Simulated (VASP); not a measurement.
OSZICAR of a VASP run on MgF2:

### OSZICAR
```
...
DAV:   6    -0.960759906106E+02    0.16166E-03   -0.28039E-04  1068   0.153E-01    0.260E-02
DAV:   7    -0.960759147379E+02    0.75873E-04   -0.15283E-04  1032   0.126E-01    0.197E-02
DAV:   8    -0.960760482817E+02   -0.13354E-03   -0.24426E-04  1024   0.173E-01    0.103E-02
DAV:   9    -0.960761552184E+02   -0.10694E-03   -0.13597E-04  1048   0.628E-02    0.880E-03
DAV:  10    -0.960762098065E+02   -0.54588E-04   -0.10347E-05   664   0.195E-02    0.551E-03
DAV:  11    -0.960762895692E+02   -0.79763E-04   -0.10488E-05   712   0.128E-02    0.215E-03
DAV:  12    -0.960763159275E+02   -0.26358E-04   -0.13761E-06   672   0.464E-03    0.156E-03
DAV:  13    -0.960763650173E+02   -0.49090E-04   -0.48031E-06   670   0.734E-03    0.147E-03
DAV:  14    -0.960763666141E+02   -0.15968E-05   -0.42512E-07   672   0.249E-03
   4 F= -.96076367E+02 E0= -.96076367E+02  d E =-.537759E-01
       N       E                     dE             d eps       ncg     rms          rms(c)
DAV:   1    -0.960764914839E+02   -0.12647E-03   -0.69349E+00   932   0.138E+01    0.261E-01
DAV:   2    -0.960870954132E+02   -0.10604E-01   -0.12182E-01  1056   0.170E+00    0.158E-01
DAV:   3    -0.960863726458E+02    0.72277E-03   -0.84179E-04  1072   0.195E-01    0.113E-01
DAV:   4    -0.960852507350E+02    0.11219E-02   -0.16815E-03  1056   0.322E-01    0.349E-02
DAV:   5    -0.960851754604E+02    0.75275E-04   -0.62312E-04  1064   0.150E-01    0.225E-02
DAV:   6    -0.960851213871E+02    0.54073E-04   -0.12391E-04  1046   0.111E-01    0.158E-02
DAV:   7    -0.960851065286E+02    0.14859E-04   -0.69998E-05  1088   0.715E-02    0.133E-02
DAV:   8    -0.960851880371E+02   -0.81509E-04   -0.87047E-05  1040   0.859E-02    0.923E-03
DAV:   9    -0.960852115284E+02   -0.23491E-04   -0.30834E-05  1008   0.327E-02    0.905E-03
DAV:  10    -0.960852419041E+02   -0.30376E-04   -0.17833E-05   776   0.265E-02    0.472E-03
DAV:  11    -0.960852786058E+02   -0.36702E-04   -0.37142E-06   656   0.844E-03    0.404E-03
DAV:  12    -0.960852972671E+02   -0.18661E-04   -0.24670E-06   672   0.916E-03    0.118E-03
DAV:  13    -0.960853132778E+02   -0.16011E-04   -0.13501E-06   614   0.531E-03    0.122E-03
DAV:  14    -0.960853217280E+02   -0.84502E-05   -0.59789E-07   614   0.251E-03
   5 F= -.96085322E+02 E0= -.96085322E+02  d E =-.627310E-01
       N       E                     dE             d eps       ncg     rms          rms(c)
DAV:   1    -0.960852941317E+02    0.19146E-04   -0.92740E-02   956   0.159E+00    0.295E-02
DAV:   2    -0.960854346525E+02   -0.14052E-03   -0.15963E-03  1036   0.195E-01    0.177E-02
DAV:   3    -0.960854250204E+02    0.96321E-05   -0.96945E-06   680   0.217E-02    0.129E-02
DAV:   4    -0.960854075305E+02    0.17490E-04   -0.30865E-05   904   0.422E-02    0.381E-03
DAV:   5    -0.960854071178E+02    0.41275E-06   -0.86380E-06   656   0.162E-02
   6 F= -.96085407E+02 E0= -.96085407E+02  d E =-.628164E-01
       N       E                     dE             d eps       ncg     rms          rms(c)
DAV:   1    -0.960838259451E+02    0.15816E-02   -0.55090E+00   928   0.124E+01    0.267E-01
DAV:   2    -0.960935211287E+02   -0.96952E-02   -0.10673E-01  1036   0.158E+00    0.138E-01
DAV:   3    -0.960931015399E+02    0.41959E-03   -0.76012E-04  1080   0.185E-01    0.933E-02
DAV:   4    -0.960926541213E+02    0.44742E-03   -0.89365E-04  1118   0.225E-01    0.263E-02
DAV:   5    -0.960926411496E+02    0.12972E-04   -0.36624E-04  1096   0.113E-01    0.148E-02
DAV:   6    -0.960926294065E+02    0.11743E-04   -0.28535E-05   902   0.430E-02    0.919E-03
DAV:   7    -0.960926225523E+02    0.68542E-05   -0.56401E-06   678   0.266E-02
   7 F= -.96092623E+02 E0= -.96092623E+02  d E =-.721543E-02
       N       E                     dE             d eps       ncg     rms          rms(c)
DAV:   1    -0.960924822280E+02    0.14718E-03   -0.14551E-01   932   0.201E+00    0.435E-02
DAV:   2    -0.960927411874E+02   -0.25896E-03   -0.28471E-03  1088   0.259E-01    0.222E-02
DAV:   3    -0.960927285610E+02    0.12626E-04   -0.20197E-05   816   0.299E-02    0.153E-02
DAV:   4    -0.960927167536E+02    0.11807E-04   -0.29406E-05   918   0.406E-02    0.413E-03
DAV:   5    -0.960927169350E+02   -0.18136E-06   -0.10285E-05   768   0.187E-02
   8 F= -.96092717E+02 E0= -.96092717E+02  d E =-.730982E-02
       N       E                     dE             d eps       ncg     rms          rms(c)
DAV:   1    -0.960916965933E+02    0.10202E-02   -0.39284E+00   928   0.105E+01    0.225E-01
DAV:   2    -0.960983248088E+02   -0.66282E-02   -0.71072E-02  1018   0.130E+00    0.107E-01
DAV:   3    -0.960981502914E+02    0.17452E-03   -0.42870E-04  1072   0.134E-01    0.712E-02
DAV:   4    -0.960979665124E+02    0.18378E-03   -0.63547E-04  1040   0.197E-01    0.195E-02
DAV:   5    -0.960979732152E+02   -0.67029E-05   -0.17101E-04  1008   0.645E-02    0.133E-02
DAV:   6    -0.960979653413E+02    0.78739E-05   -0.13511E-05   618   0.203E-02
   9 F= -.96097965E+02 E0= -.96097965E+02  d E =-.524841E-02
       N       E                     dE             d eps       ncg     rms          rms(c)
DAV:   1    -0.960923541200E+02    0.56191E-02   -0.54978E+00   928   0.124E+01    0.267E-01
DAV:   2    -0.961016173721E+02   -0.92633E-02   -0.99593E-02   978   0.154E+00    0.128E-01
DAV:   3    -0.961013576973E+02    0.25967E-03   -0.60768E-04  1060   0.162E-01    0.846E-02
DAV:   4    -0.961010497780E+02    0.30792E-03   -0.89198E-04  1030   0.236E-01    0.237E-02
DAV:   5    -0.961010521037E+02   -0.23257E-05   -0.24855E-04  1016   0.792E-02    0.149E-02
DAV:   6    -0.961010373445E+02    0.14759E-04   -0.18884E-05   728   0.245E-02    0.600E-03
DAV:   7    -0.961010312568E+02    0.60877E-05   -0.87207E-06   624   0.211E-02
  10 F= -.96101031E+02 E0= -.96101031E+02  d E =-.831432E-02
       N       E                     dE             d eps       ncg     rms          rms(c)
DAV:   1    -0.961000290222E+02    0.10083E-02   -0.36905E+00   928   0.105E+01    0.220E-01
DAV:   2    -0.961065824503E+02   -0.65534E-02   -0.69313E-02  1026   0.131E+00    0.104E-01
DAV:   3    -0.961064419984E+02    0.14045E-03   -0.38679E-04  1022   0.132E-01    0.693E-02
DAV:   4    -0.961062736585E+02    0.16834E-03   -0.63995E-04  1054   0.217E-01    0.187E-02
DAV:   5    -0.961062865174E+02   -0.12859E-04   -0.18024E-04  1042   0.658E-02    0.158E-02
DAV:   6    -0.961062813231E+02    0.51943E-05   -0.16517E-05   702   0.205E-02
  11 F= -.96106281E+02 E0= -.96106281E+02  d E =-.525007E-02
       N       E                     dE             d eps       ncg     rms          rms(c)
DAV:   1    -0.960943082714E+02    0.11978E-01   -0.89225E+00   928   0.163E+01    0.344E-01
DAV:   2    -0.961102962650E+02   -0.15988E-01   -0.16966E-01   988   0.205E+00    0.167E-01
DAV:   3    -0.961099493673E+02    0.34690E-03   -0.97781E-04  1024   0.212E-01    0.110E-01
DAV:   4    -0.961095449934E+02    0.40437E-03   -0.15797E-03  1056   0.336E-01    0.304E-02
DAV:   5    -0.961095714492E+02   -0.26456E-04   -0.42011E-04  1060   0.103E-01    0.218E-02
DAV:   6    -0.961095594596E+02    0.11990E-04   -0.46514E-05  1002   0.347E-02    0.103E-02
DAV:   7    -0.961095555947E+02    0.38649E-05   -0.17105E-05   676   0.252E-02
  12 F= -.96109556E+02 E0= -.96109556E+02  d E =-.852434E-02
       N       E                     dE             d eps       ncg     rms          rms(c)
DAV:   1    -0.961093123840E+02    0.24708E-03   -0.16704E-01   928   0.224E+00    0.476E-02
DAV:   2    -0.961095999763E+02   -0.28759E-03   -0.30974E-03  1080   0.278E-01    0.211E-02
DAV:   3    -0.961095934903E+02    0.64860E-05   -0.16367E-05   736   0.275E-02    0.141E-02
DAV:   4    -0.961095877569E+02    0.57334E-05   -0.30959E-05   912   0.477E-02
  13 F= -.96109588E+02 E0= -.96109588E+02  d E =-.855650E-02
       N       E                     dE             d eps       ncg     rms          rms(c)
DAV:   1    -0.961063972918E+02    0.31962E-02   -0.29505E+00   928   0.897E+00    0.210E-01
DAV:   2    -0.961113776628E+02   -0.49804E-02   -0.53926E-02  1038   0.111E+00    0.936E-02
DAV:   3    -0.961113605590E+02    0.17104E-04   -0.40702E-04  1048   0.116E-01    0.606E-02
DAV:   4    -0.961113366119E+02    0.23947E-04   -0.38370E-04   970   0.126E-01    0.220E-02
DAV:   5    -0.961113398605E+02   -0.32487E-05   -0.63421E-05  1030   0.476E-02
  14 F= -.96111340E+02 E0= -.96111340E+02  d E =-.175210E-02
       N       E                     dE             d eps       ncg     rms          rms(c)
DAV:   1    -0.961112644710E+02    0.72141E-04   -0.60549E-02   932   0.129E+00    0.347E-02
DAV:   2    -0.961113646851E+02   -0.10021E-03   -0.11529E-03  1070   0.164E-01    0.137E-02
DAV:   3    -0.961113651507E+02   -0.46564E-06   -0.96256E-06   606   0.200E-02    0.836E-03
DAV:   4    -0.961113679181E+02   -0.27675E-05   -0.12200E-05   614   0.221E-02
  15 F= -.96111368E+02 E0= -.96111368E+02  d E =-.178016E-02
       N       E                     dE             d eps       ncg     rms          rms(c)
DAV:   1    -0.961095739558E+02    0.17912E-02   -0.16194E+00   928   0.681E+00    0.141E-01
DAV:   2    -0.961123011772E+02   -0.27272E-02   -0.29628E-02  1046   0.838E-01    0.697E-02
DAV:   3    -0.961121903911E+02    0.11079E-03   -0.17881E-04  1056   0.912E-02    0.472E-02
DAV:   4    -0.961120625805E+02    0.12781E-03   -0.33154E-04  1012   0.145E-01    0.124E-02
DAV:   5    -0.961120638911E+02   -0.13105E-05   -0.10413E-04  1016   0.518E-02    0.847E-03
DAV:   6    -0.961120580775E+02    0.58135E-05   -0.40168E-06   600   0.124E-02
  16 F= -.96112058E+02 E0= -.96112058E+02  d E =-.690159E-03
```

**Question.** Which electronic solver shows in the log?

**Answer.** It is blocked Davidson (ALGO = Normal, or the opening steps of other solvers). The INCAR had ALGO = Normal.

**Question.** Can the final energy be trusted as converged?

**Answer.** The calculation finished and met its thresholds. It stopped with EDIFF = 1E-5, NELM = 100, NSW = 50 and EDIFFG = -0.03 after 16 ionic steps (PBEsol GGA, plane waves, VASP's PBE PAW potentials (set 64)).

The cell is a thin slab with vacuum, built from MgF2 (rutile): (110) face.
